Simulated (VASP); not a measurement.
A 71-atom supercell of AlN (wurtzite) holds O on the N site with a neighbouring Al vacancy in charge state -1. It is relaxed twice with PBE, with the total moment held at 1 and at 3 μB, and the energies compared are HSE06 single points at these two geometries. Method: HSE06 screened hybrid, VASP's PBE PAW potentials (set 64) (plane waves; VASP). Numerical set-up: PREC = Normal, LREAL = Auto, ISYM = 0, NELECT = 287.0, EDIFF = 1E-5, 400 eV cut-off, 1×1×1 Γ-centred mesh, Gaussian smearing of 0.050 eV, potentials Al N O.

The cell is charged, with a uniform compensating background. The supercell is sampled at Γ alone, which is coarse: total energies, pressure and levels can be off, energies of defects by several tenths of an eV.

Q: Which spin state lies lower, and by how much?

A: The state with 1 μB lies lower, by 3.55 eV.

The cell is a supercell with a defect, built from AlN (wurtzite). The cell's shape comes from a PBE relaxation.
